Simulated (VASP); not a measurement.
# NiTe2 (P1) in VASP: single point with r2SCAN

Aim: the single point of NiTe2 with r2SCAN.

All numbers are computed with VASP 6.6.1; they aren't measurements. Logs are shortened: lines on timing, memory, paths and dates and some standing lists are left out, and cuts for length are marked.

**1. The cell of the first run**

The typed cell holds 12 atoms: a = 7.688 Å, b = 7.688 Å, c = 5.313 Å, α = 90.00°, β = 90.00°, γ = 120.00°.

**2. Single point, r2SCAN**

File POSCAR:

```
NiTe2
1.0
    7.6882983470      0.0000000000      0.0000000000
   -3.8441491735      6.6582616803      0.0000000000
    0.0000000000      0.0000000000      5.3128833838
Ni Te
4 8
Direct
    0.0002509170      0.0006118714     -0.0021814896
    0.0004167362      0.5002724675      0.0013695012
    0.5000971250     -0.0014011165      0.0001439896
    0.4991892398      0.4987605113     -0.0000615485
    0.1674188045      0.3341118308      0.2445551513
    0.3333667752      0.1663333544      0.7554745154
    0.1664911975      0.8340256461      0.2448820925
    0.3335860733      0.6679437087      0.7547310397
    0.6662938923      0.3330885908      0.2446223465
    0.8331395923      0.1664227171      0.7544936921
    0.6658062338      0.8324596218      0.2460481260
    0.8339185065      0.6664224407      0.7555283469
```

File INCAR.step1:

```
PREC     = Accurate       # precision mode
ENCUT    = 520            # plane-wave cutoff, eV
ISMEAR   = -1             # smearing method
SIGMA    = 0.052          # smearing width, eV
LREAL    = False          # projectors in reciprocal space
LASPH    = True           # aspherical terms in the spheres
NELM     = 100            # most SCF steps
NBANDS   = 56             # bands
GGA      = PE             # functional
ALGO     = Normal         # electronic algorithm
EDIFF    = 1E-4           # SCF threshold, eV
LWAVE    = True           # write WAVECAR
LCHARG   = False          # write CHGCAR
```

File INCAR.step2:

```
PREC     = Accurate       # precision mode
ENCUT    = 520            # plane-wave cutoff, eV
EDIFF    = 1E-6           # SCF threshold, eV
ISMEAR   = -1             # smearing method
SIGMA    = 0.052          # smearing width, eV
LREAL    = False          # projectors in reciprocal space
LASPH    = True           # aspherical terms in the spheres
NELM     = 100            # most SCF steps
ALGO     = Normal         # electronic algorithm
ISIF     = 2              # what is computed and relaxed
LWAVE    = False          # write WAVECAR
LCHARG   = True           # write CHGCAR
METAGGA  = R2SCAN         # meta-GGA
LMIXTAU  = True         
LELF     = True           # ELF
LVHAR    = True         
NBANDS   = 56             # bands
ISTART   = 1
```

File KPOINTS:

```
Automatic mesh
0
Gamma
  3 3 4
```

Potentials or basis: VASP PAW PBE potentials, release 64 (Ni, Te).

Run with:

```sh
cat potpaw_PBE.64/Ni/POTCAR potpaw_PBE.64/Te/POTCAR > POTCAR
cp INCAR.step1 INCAR
mpirun -np 1 vasp_std > vasp.out
cp INCAR.step2 INCAR
mpirun -np 1 vasp_std > vasp.out
```

OUTCAR:

```text
PREC = Accurate
   ENCUT = 520
   EDIFF = 1E-6
   ISMEAR = -1
   LREAL = False
   LASPH = True
   NELM = 100
   ISIF = 2
   METAGGA = R2SCAN
   ISTART = 1

 ion  position               nearest neighbor table
   1  0.000  0.001  0.998-   6 2.56  10 2.57  12 2.57   7 2.58   5 2.58  11 2.59
   2  0.000  0.500  0.001-   5 2.57  12 2.57   7 2.57   9 2.57   8 2.58  10 2.58
   3  0.500  0.999  0.000-   8 2.56  11 2.57  10 2.57   7 2.57   9 2.58   6 2.58
   4  0.499  0.499  1.000-   5 2.56   6 2.57   9 2.57  11 2.58  12 2.58   8 2.58
   5  0.167  0.334  0.245-   4 2.56   2 2.57   1 2.58   6 3.42   8 3.42  10 3.43   8 3.51  10 3.51
                             6 3.51
   6  0.333  0.166  0.755-   1 2.56   4 2.57   3 2.58   7 3.41   9 3.42   5 3.42   7 3.50   9 3.50
                             5 3.51
   7  0.166  0.834  0.245-   2 2.57   3 2.57   1 2.58   6 3.41  12 3.42   8 3.42   6 3.50   8 3.50
                            12 3.50
   8  0.334  0.668  0.755-   3 2.56   2 2.58   4 2.58   7 3.42  11 3.42   5 3.42  11 3.49   7 3.50
                             5 3.51
   9  0.666  0.333  0.245-   4 2.57   2 2.57   3 2.58   6 3.42  12 3.42  10 3.42  10 3.50   6 3.50
                            12 3.51
  10  0.833  0.166  0.754-   1 2.57   3 2.57   2 2.58   9 3.42   5 3.43  11 3.43  11 3.50   9 3.50
                             5 3.51
  11  0.666  0.832  0.246-   3 2.57   4 2.58   1 2.59   8 3.42  12 3.43  10 3.43   8 3.49  10 3.50
                            12 3.50
  12  0.834  0.666  0.756-   1 2.57   2 2.57   4 2.58   7 3.42   9 3.42  11 3.43   7 3.50  11 3.50
                             9 3.51

  LATTYP: Found a hexagonal cell.
 ALAT       =     7.6882983470
 C/A-ratio  =     0.6910350176

  Lattice vectors:

 A1 = (   7.6882983470,   0.0000000000,   0.0000000000)
 A2 = (  -3.8441491735,   6.6582616803,   0.0000000000)
 A3 = (   0.0000000000,   0.0000000000,   5.3128833838)

Analysis of symmetry for initial positions (statically):
=====================================================================
 Subroutine PRICEL returns:
 Original cell was already a primitive cell.

 Routine SETGRP: Setting up the symmetry group for a
 hexagonal supercell.

 Subroutine GETGRP returns: Found  1 space group operations
 (whereof  1 operations were pure point group operations)
 out of a pool of 24 trial point group operations.

The static configuration has the point symmetry C_1 .

Analysis of symmetry for dynamics (positions and initial velocities):
=====================================================================
 Subroutine PRICEL returns:
 Original cell was already a primitive cell.

 Routine SETGRP: Setting up the symmetry group for a
 hexagonal supercell.

 Subroutine GETGRP returns: Found  1 space group operations
 (whereof  1 operations were pure point group operations)
 out of a pool of 24 trial point group operations.

The dynamic configuration has the point symmetry C_1 .

 Subroutine INISYM returns: Found  1 space group operations
 (whereof  1 operations are pure point group operations),
 and found     1 'primitive' translations

----------------------------------------------------------------------------------------

                                     Primitive cell

  volume of cell :     271.9702

  direct lattice vectors                    reciprocal lattice vectors
     7.688298347  0.000000000  0.000000000     0.130067793  0.075094675  0.000000000
    -3.844149173  6.658261680  0.000000000     0.000000000  0.150189351  0.000000000
     0.000000000  0.000000000  5.312883384     0.000000000  0.000000000  0.188221711

  length of vectors
     7.688298347  7.688298347  5.312883384     0.150189351  0.150189351  0.188221711

  position of ions in fractional coordinates (direct lattice)
     0.000250917  0.000611871  0.997818510
     0.000416736  0.500272467  0.001369501
     0.500097125  0.998598884  0.000143990
     0.499189240  0.498760511  0.999938452
     0.167418805  0.334111831  0.244555151
     0.333366775  0.166333354  0.755474515
     0.166491198  0.834025646  0.244882092
     0.333586073  0.667943709  0.754731040
     0.666293892  0.333088591  0.244622347
     0.833139592  0.166422717  0.754493692
     0.665806234  0.832459622  0.246048126
     0.833918506  0.666422441  0.755528347

  ion indices of the primitive-cell ions
   primitive index   ion index
                 1           1
                 2           2
                 3           3
                 4           4
                 5           5
                 6           6
                 7           7
                 8           8
                 9           9
                10          10
                11          11
                12          12

----------------------------------------------------------------------------------------

 KPOINTS: Automatic mesh

Automatic generation of k-mesh.
 Grid dimensions read from file:
 generate k-points for:    3    3    4

 Generating k-lattice:

  Cartesian coordinates                     Fractional coordinates (reciprocal lattice)
     0.043355931  0.025031558  0.000000000     0.333333333 -0.000000000  0.000000000
     0.000000000  0.050063117  0.000000000     0.000000000  0.333333333  0.000000000
     0.000000000  0.000000000  0.047055428     0.000000000  0.000000000  0.250000000

  Length of vectors
     0.050063117  0.050063117  0.047055428

  Shift w.r.t. Gamma in fractional coordinates (k-lattice)
     0.000000000  0.000000000  0.000000000

 Subroutine IBZKPT returns following result:
 ===========================================

 Found     19 irreducible k-points:

 Following reciprocal coordinates:
            Coordinates               Weight
  0.000000  0.000000  0.000000      1.000000
  0.333333  0.000000  0.000000      2.000000
  0.000000  0.333333  0.000000      2.000000
 -0.333333  0.333333  0.000000      2.000000
  0.333333  0.333333  0.000000      2.000000
  0.000000  0.000000  0.250000      2.000000
[... 11 lines left out ...]
 -0.333333  0.333333  0.500000      2.000000
  0.333333  0.333333  0.500000      2.000000
   k-points           NKPTS =     19   k-points in BZ     NKDIM =     19   number of bands    NBANDS=     56
   number of dos      NEDOS =    301   number of ions     NIONS =     12
   total plane-waves  NPLWV = 144000
   dimension x,y,z NGX =    60 NGY =   60 NGZ =   40
   dimension x,y,z NGXF=   120 NGYF=  120 NGZF=   80
   ions per type =               4   8
   NGX,Y,Z   is equivalent  to a cutoff of  12.97, 12.97, 12.52 a.u.
   NGXF,Y,Z  is equivalent  to a cutoff of  25.95, 25.95, 25.03 a.u.
 SYSTEM =  unknown system
   PREC   = accura    normal or accurate (medium, high low for compatibility)
   ISTART =      1    job   : 0-new  1-cont  2-samecut
   ICHARG =      0    charge: 1-file 2-atom 10-const
   ISPIN  =      1    spin polarized calculation?
   LNONCOLLINEAR =      F non collinear calculations
   LSORBIT =      F    spin-orbit coupling
   LASPH  =      T    aspherical Exc in radial PAW
   ENCUT  =  520.0 eV  38.22 Ry    6.18 a.u.  14.30 14.30  9.88*2*pi/ulx,y,z
   NELM   =    100;   NELMIN=  2; NELMDL=  0     # of ELM steps
   EDIFF  = 0.1E-05   stopping-criterion for ELM
   LREAL  =      F    real-space projection
   EDIFFG = 0.1E-04   stopping-criterion for IOM
   NSW    =      0    number of steps for IOM
   IBRION =     -1    ionic relax: 0-MD 1-quasi-New 2-CG
   NFREE  =      0    steps in history (QN), initial steepest desc. (CG)
   ISIF   =      2    stress and relaxation
   ISYM   =      2    0-nonsym 1-usesym 2-fastsym
   POTIM  = 0.5000    time-step for ionic-motion
   TEBEG  =    0.0;   TEEND  =   0.0 temperature during run
   PSTRESS=    0.0 pullay stress
   NELECT =      88.0000    total number of electrons
   NUPDOWN=      -1.0000    fix difference up-down
   EMIN   =  10.00;   EMAX   =-10.00  energy-range for DOS
   EFERMI =   0.00;   METHOD = LEGACY
   ISMEAR =    -1;   SIGMA  =   0.05  broadening in eV -4-tet -1-fermi 0-gaus
   EFERMI_NEDOS =   21; number of points for ismear=-14 and -15
   IALGO  =     38    algorithm
   IMIX   =      4    mixing-type and parameters
     AMIX     =   0.40;   BMIX     =  1.00
     AMIX_MAG =   1.60;   BMIX_MAG =  1.00
  volume/ion in A,a.u.               =      22.66       152.95
  Fermi-wavevector in a.u.,A,eV,Ry     =   1.123902  2.123868 17.186289  1.263157
  Thomas-Fermi vector in A             =   2.260571
   LORBIT       =      0    0 simple, 1 ext, 2 COOP (PROOUT), +10 PAW based schemes
   METAGGA = R2SCAN    functional components
   LHFCALC =     F    Hartree Fock is set to
   AEXX    =    0.0000 exact exchange contribution
   IVDW    =     0    specifies the selected vdW correction
   LEPSILON=     F    determine dielectric tensor
   LRPA    =     F    only Hartree local field effects (RPA)
 non-spin polarized calculation
  energy-cutoff  :      520.00
  volume of cell :      271.97
 maximum number of plane-waves:      7352
 NGX is ok and might be reduce to    60
   NGX = 29   NGY = 29   NGZ = 19

 number of electron      87.9999946 magnetization

 Free energy of the ion-electron system (eV)
  ---------------------------------------------------
  ext. energy  EPLUGINS =         0.00000000
  ---------------------------------------------------
  free energy    TOTEN  =      -253.93265896 eV

  energy without entropy =     -253.87034245  energy(sigma->0) =     -253.90150070

 E-fermi :   8.1615     XC(G=0): -10.9910

 val. band max:        8.1374933351   @ k =   0.3333  -0.3333   0.2500
 cond. band min:       8.2821092160   @ k =   0.3333   0.3333   0.0000
 fundamental gap:      0.1446158809
 Fermi energy:         8.1614880000

 k-point     1 :       0.0000    0.0000    0.0000
  band No.  band energies     occupation
      1      -6.3352      2.00000
      2      -4.2399      2.00000
      3      -4.2346      2.00000
      4      -4.2302      2.00000
      5      -3.3557      2.00000
      6      -3.3495      2.00000
[... 48 lines left out ...]
     55      11.5824      0.00000
     56      12.2075      0.00000

 k-point     2 :       0.3333    0.0000    0.0000
  band No.  band energies     occupation
      1      -6.0075      2.00000
      2      -5.1076      2.00000
      3      -4.3817      2.00000
      4      -4.3765      2.00000
      5      -3.1354      2.00000
      6      -3.1322      2.00000
[... 48 lines left out ...]
     55      12.2142      0.00000
     56      12.9657      0.00000
[... 942 lines left out ...]
     55      13.5271      0.00000
     56      13.6374      0.00000

 k-point    19 :       0.3333    0.3333    0.5000
  band No.  band energies     occupation
      1      -4.7057      2.00000
      2      -4.6908      2.00000
      3      -4.6747      2.00000
      4      -3.9427      2.00000
      5      -3.9324      2.00000
      6      -3.9289      2.00000
[... 48 lines left out ...]
     55      13.6041      0.00000
     56      14.4477      0.00000

------------------------ aborting loop because EDIFF is reached ----------------------------------------

  FORCE on cell =-STRESS in cart. coord.  units (eV):
  Direction    XX          YY          ZZ          XY          YZ          ZX
  --------------------------------------------------------------------------------------
  -------------------------------------------------------------------------------------
  Total        1.8455524      1.8475748      1.3629791     -0.0220588      0.0032796      0.0413565
  in kB       10.8721541     10.8840681      8.0293137     -0.1299483      0.0193202      0.2436311
  external PRESSURE =       9.9285120 kB  Pullay stress =       0.0000000 kB

 VOLUME and BASIS-vectors are now :
 -----------------------------------------------------------------------------
  energy-cutoff  :      520.00
  volume of cell :      271.97
      direct lattice vectors                 reciprocal lattice vectors
     7.688298347  0.000000000  0.000000000     0.130067793  0.075094675  0.000000000
    -3.844149173  6.658261680  0.000000000     0.000000000  0.150189351  0.000000000
     0.000000000  0.000000000  5.312883384     0.000000000  0.000000000  0.188221711

 POSITION                                       TOTAL-FORCE (eV/Angst)
 -----------------------------------------------------------------------------------
     -0.00042      0.00407      5.30129        -0.025036     -0.031751      0.090245
     -1.91992      3.33095      0.00728        -0.016885     -0.008961     -0.042135
      0.00613      6.64893      0.00076        -0.047664      0.091269      0.013139
      1.92061      3.32088      5.31256         0.019495      0.083366     -0.023594
      0.00279      2.22460      1.29929        -0.034278     -0.051489      0.054033
      1.92361      1.10749      4.01375         0.024252      0.002007     -0.070978
     -1.92608      5.55316      1.30103         0.004135     -0.006120      0.049968
     -0.00297      4.44734      4.00980         0.034618     -0.085006     -0.051422
      3.84222      2.21779      1.29965         0.027458     -0.027671      0.052661
      5.76567      1.10809      4.00854         0.001672      0.025591     -0.036511
      1.91882      5.54273      1.30723         0.052466      0.019716      0.015997
      3.84959      4.43721      4.01403        -0.040234     -0.010951     -0.051404
 -----------------------------------------------------------------------------------
    total drift:                               -0.000985      0.001680     -0.001069

  FREE ENERGIE OF THE ION-ELECTRON SYSTEM (eV)
  ---------------------------------------------------
  free  energy   TOTEN  =      -253.9326589550 eV

  energy  without entropy=     -253.8703424542  energy(sigma->0) =     -253.90150070
```

It took 24 min on 1 thread of Intel Xeon 6975P-C, shared host; peak memory 0.51 GiB.

Results:

```
Free energy            : -253.9327 eV
Pressure               : 1.0 GPa
Largest force          : 0.105 eV/Å
Band gap on the k mesh : zero (band 44 reaches 9.02 eV, above the bottom of band 45 at 8.11 eV)
```

Forces in eV/Å, atoms in the order of the input:
```
Ni  -0.025 -0.032  0.090
Ni  -0.017 -0.009 -0.042
Ni  -0.048  0.091  0.013
Ni   0.019  0.083 -0.024
Te  -0.034 -0.051  0.054
Te   0.024  0.002 -0.071
Te   0.004 -0.006  0.050
Te   0.035 -0.085 -0.051
Te   0.027 -0.028  0.053
Te   0.002  0.026 -0.037
Te   0.052  0.020  0.016
Te  -0.040 -0.011 -0.051
```

Stress tensor (GPa, compression positive):
```
 1.09 -0.01  0.02
-0.01  1.09  0.00
 0.02  0.00  0.80
```

Caveat: the PAW data sets were made with another functional, which shifts forces and pressure a little; spin-orbit coupling is left out, which moves the levels of the heavy elements.
